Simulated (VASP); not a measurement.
# Be2NF (R-3m) in VASP: notebook, part 2 of 2

VASP 6.6.1.

## Step 3: Single point, PBEsol

Contents of INCAR:

```
SYSTEM = Be2NF
PREC = Accurate
ENCUT = 520
EDIFF = 1E-6
ISMEAR = 0
SIGMA = 0.01
LREAL = .FALSE.
LASPH = .TRUE.
NELM = 80
ALGO = Normal
ISIF = 2
LWAVE = .FALSE.
LCHARG = .FALSE.
GGA = PS
NBANDS = 16
```

Contents of KPOINTS:

```
Automatic mesh
0
G
  10 10 10
  0 0 0
```

Contents of POSCAR:

```
Be2NF
1.0
    1.3320506849      0.7690598215      4.4804899353
   -1.3320506849      0.7690598215      4.4804899353
    0.0000000000     -1.5381196429      4.4804899353
Be N F
2 1 1
Direct
    0.7755520132      0.7755520132      0.7755520132
    0.2244479868      0.2244479868      0.2244479868
    0.5000000000      0.5000000000      0.5000000000
    0.0000000000      0.0000000000      0.0000000000
```

Potentials or basis: VASP PAW PBE potentials, release 64 (Be, N, F).

Launch:

```console
$ cat potpaw_PBE.64/Be/POTCAR potpaw_PBE.64/N/POTCAR potpaw_PBE.64/F/POTCAR > POTCAR
$ mpirun -np 1 vasp_std > vasp.out
```

Run time: 2.3 min. Hardware: 1 thread of Intel Xeon Platinum 8375C at 2.90GHz (Ice Lake), shared host; peak memory 0.21 GiB.

The run converged. Its results:

```
Free energy            : -24.9903 eV
Pressure               : 0.4 GPa
Largest force          : 0.051 eV/Å
Band gap on the k mesh : 3.24 eV, direct
```

Forces on the atoms (eV/Å):
```
Be   0.000  0.000 -0.051
Be   0.000  0.000  0.051
N    0.000  0.000  0.000
F    0.000  0.000  0.000
```

Stress tensor (GPa, compression positive):
```
0.54 0.00 0.00
0.00 0.54 0.00
0.00 0.00 0.15
```

Levels at points of the mesh, in eV from the valence-band top:
| k point | band 4 | band 5 | band 6 | band 7 | band 8 | band 9 | band 10 | band 11 | band 12 | band 13 |
| --- | --- | --- | --- | --- | --- | --- | --- | --- | --- | --- |
| (0.00, 0.00, 0.00) | -3.66 | -3.66 | -1.36 | 0.00 | 0.00 | 3.24 | 9.84 | 9.86 | 9.86 | 11.02 |
| (0.50, 0.00, 0.00) | -7.03 | -5.49 | -4.33 | -2.85 | -2.46 | 7.14 | 7.58 | 9.68 | 11.93 | 12.30 |
| (0.50, 0.50, 0.00) | -7.56 | -4.56 | -4.52 | -2.08 | -1.53 | 4.83 | 8.33 | 10.31 | 10.59 | 11.43 |
| (0.50, 0.50, 0.50) | -4.33 | -3.66 | -3.66 | -0.02 | -0.02 | 6.34 | 8.29 | 10.24 | 10.27 | 10.27 |

Caveat: the PAW data sets were made with another functional, which shifts forces and pressure a little. PBEsol gaps usually lie below the measured ones, often by a third to a half.

## Step 4: Single point, PBE

Contents of INCAR:

```
SYSTEM = Be2NF
  ALGO = Normal
  EDIFF = 1E-6
  ENCUT = 520
  GGA = PE
  ISIF = 2
  ISMEAR = 0
  LASPH = .TRUE.
  LCHARG = .FALSE.
  LREAL = .FALSE.
  LWAVE = .FALSE.
  NBANDS = 16
  NELM = 100
  PREC = Accurate
  SIGMA = 0.01
```

Contents of KPOINTS:

```
k-points
0
G
  10 10 10
  0 0 0
```

POSCAR is that of step 3.

Launch:

```console
$ cat potpaw_PBE.64/Be/POTCAR potpaw_PBE.64/N/POTCAR potpaw_PBE.64/F/POTCAR > POTCAR
$ mpirun -np 1 vasp_std > vasp.out
```

Run time: 2 min. Hardware: 1 thread of Intel Xeon Platinum 8375C at 2.90GHz (Ice Lake), shared host; peak memory 0.22 GiB.

Results (log left out):

| Item | Value |
| --- | --- |
| Free energy | -23.7883 eV |
| Pressure | 4.5 GPa |
| Largest force | 0.046 eV/Å |
| Band gap on the k mesh | 3.40 eV, direct |

Forces on the atoms (eV/Å):
```
Be   0.000  0.000  0.046
Be   0.000  0.000 -0.046
N    0.000  0.000  0.000
F    0.000  0.000  0.000
```

Stress tensor (GPa, compression positive):
```
4.43 0.00 0.00
0.00 4.43 0.00
0.00 0.00 4.53
```

Levels at points of the mesh, in eV from the valence-band top:
```tsv
k point	band 5	band 6	band 7	band 8	band 9	band 10	band 11	band 12
(0.00, 0.00, 0.00)	-3.63	-1.35	0.00	0.00	3.40	9.89	9.93	9.93
(0.50, 0.00, 0.00)	-5.43	-4.29	-2.81	-2.44	7.25	7.74	9.76	12.04
(0.50, 0.50, 0.00)	-4.52	-4.48	-2.07	-1.52	4.97	8.43	10.43	10.77
(0.50, 0.50, 0.50)	-3.63	-3.63	-0.02	-0.02	6.48	8.40	10.28	10.33
```

## Step 5: Relaxation of cell and atoms, PBEsol

This run uses another cell than the first one, of 7.71 Å³/atom, 1.120 times its volume.

Contents of INCAR:

```
ALGO = Normal
EDIFF = 1E-6
EDIFFG = -0.02
ENCUT = 600
GGA = PS
IBRION = 2
ISIF = 3
ISMEAR = 0
LASPH = True
LCHARG = False
LREAL = False
LWAVE = False
NELM = 60
NSW = 80
PREC = Accurate
SIGMA = 0.03
```

Contents of KPOINTS:

```
k-points
0
Gamma
  10 10 10
```

Contents of POSCAR:

```
Be2NF
1.0
    1.3892857460      0.8021044995      4.6118570858
   -1.3892857460      0.8021044995      4.6118570858
    0.0000000000     -1.6042089989      4.6118570858
Be N F
2 1 1
Direct
    0.7576400200      0.7576400200      0.7576400200
    0.2423599800      0.2423599800      0.2423599800
    0.5000000000      0.5000000000      0.5000000000
    0.0000000000      0.0000000000      0.0000000000
```

Launch:

```console
$ cat potpaw_PBE.64/Be/POTCAR potpaw_PBE.64/N/POTCAR potpaw_PBE.64/F/POTCAR > POTCAR
$ mpirun -np 1 vasp_std > vasp.out
```

It took 9.3 min on 1 thread of Intel Xeon Platinum 8375C at 2.90GHz (Ice Lake), shared host; peak memory 0.28 GiB.

It converged, with:

| Item | Value |
| --- | --- |
| Free energy | -25.0041 eV |
| Relaxed volume | 6.89 Å³/atom |
| Relaxed cell | a = 4.737 Å, b = 4.737 Å, c = 4.737 Å, α = 32.68°, β = 32.68°, γ = 32.68° |
| Space group after relaxing (to 0.05 Å) | R-3m (No. 166) |
| Energy gained by relaxing | 420.8 meV/atom |
| Ionic steps | 8 |
| Pressure after relaxing | -0.2 GPa |
| Largest force after relaxing | 0.020 eV/Å |
| Band gap on the k mesh | 3.22 eV, direct |

Forces on the atoms (eV/Å):
```
Be   0.000  0.000 -0.020
Be   0.000  0.000  0.020
N    0.000  0.000  0.000
F    0.000  0.000  0.000
```

Stress tensor (GPa, compression positive):
```
-0.12  0.00  0.00
 0.00 -0.12  0.00
 0.00  0.00 -0.27
```

The path:
```
step  energy change (eV)  largest force (eV/Å)  pressure (GPa)  volume (Å³)
   1              0.0000                5.1782          -22.83        30.84
   2             -1.5603                0.5663            9.65        26.17
   3             -1.6038                0.4237            2.82        26.75
   4             -1.6033                0.2953            3.69        26.67
   5             -1.6700                0.1994            3.24        27.04
   6             -1.6745                0.3872            3.28        27.17
   7             -1.6804                0.1854           -2.00        27.80
   8             -1.6834                0.0200           -0.17        27.57
```

Final structure:
```cif
data_structure
_symmetry_space_group_name_H-M 'P 1'
_symmetry_Int_Tables_number 1
_cell_length_a 4.7372
_cell_length_b 4.7372
_cell_length_c 4.7372
_cell_angle_alpha 32.682
_cell_angle_beta 32.682
_cell_angle_gamma 32.682
_cell_volume 27.57
loop_
_atom_site_label
_atom_site_type_symbol
_atom_site_fract_x
_atom_site_fract_y
_atom_site_fract_z
_atom_site_occupancy
Be1 Be 0.77547 0.77547 0.77547 1
Be2 Be 0.22453 0.22453 0.22453 1
N1 N 0.50000 0.50000 0.50000 1
F1 F 0.00000 0.00000 0.00000 1
```

Levels at points of the mesh, in eV from the valence-band top:
| k point | band 5 | band 6 | band 7 | band 8 | band 9 | band 10 | band 11 | band 12 |
| --- | --- | --- | --- | --- | --- | --- | --- | --- |
| (0.00, 0.00, 0.00) | -3.68 | -1.37 | 0.00 | 0.00 | 3.22 | 9.81 | 9.85 | 9.85 |
| (0.50, 0.00, 0.00) | -5.50 | -4.35 | -2.85 | -2.45 | 7.14 | 7.57 | 9.65 | 11.90 |
| (0.50, 0.50, 0.00) | -4.58 | -4.53 | -2.08 | -1.53 | 4.83 | 8.31 | 10.29 | 10.58 |
| (0.50, 0.50, 0.50) | -3.69 | -3.69 | -0.02 | -0.02 | 6.31 | 8.28 | 10.21 | 10.26 |

Caveat: the PAW data sets were made with another functional, which shifts forces and pressure a little. A k mesh can miss the band edges.

## Step 6: Summary

| task | level | cell | cutoff (eV) | smearing | gap on the mesh (eV) | pressure (GPa) | largest force (eV/Å) |
| --- | --- | --- | --- | --- | --- | --- | --- |
| single point | PBEsol | a = 4.737 Å, angles 32.7°, 4 atoms | 520 | gaussian 0.03 eV | 3.24 | 0.4 | 0.05 |
| single point | PBEsol | a = 4.737 Å, angles 32.7°, 4 atoms | 520 | gaussian 0.01 eV | 3.24 | 0.4 | 0.05 |
| single point | PBE | a = 4.737 Å, angles 32.7°, 4 atoms | 520 | gaussian 0.01 eV | 3.40 | 4.5 | 0.05 |
| relaxation of cell and atoms | PBEsol | relaxed from a = 4.883 Å, angles 33.1°, 4 atoms | 600 | gaussian 0.03 eV | 3.22 | -0.2 | 0.02 |

Alike in all rows: potentials or basis VASP PAW PBE potentials, release 64 (Be, N, F); no spin polarisation; k mesh 10 × 10 × 10.

On the cell as given the gap runs from 3.24 eV (PBEsol) to 3.40 eV (PBE). The pressure there spans 0.4 GPa (PBEsol) to 4.5 GPa (PBE); a positive pressure means that this level wants a larger cell, a negative one a smaller.

Caveats: the PAW data sets were made with another functional, which shifts forces and pressure a little (some runs).

Total energies depend on the potentials used, so only differences within one code and one set of settings carry meaning.
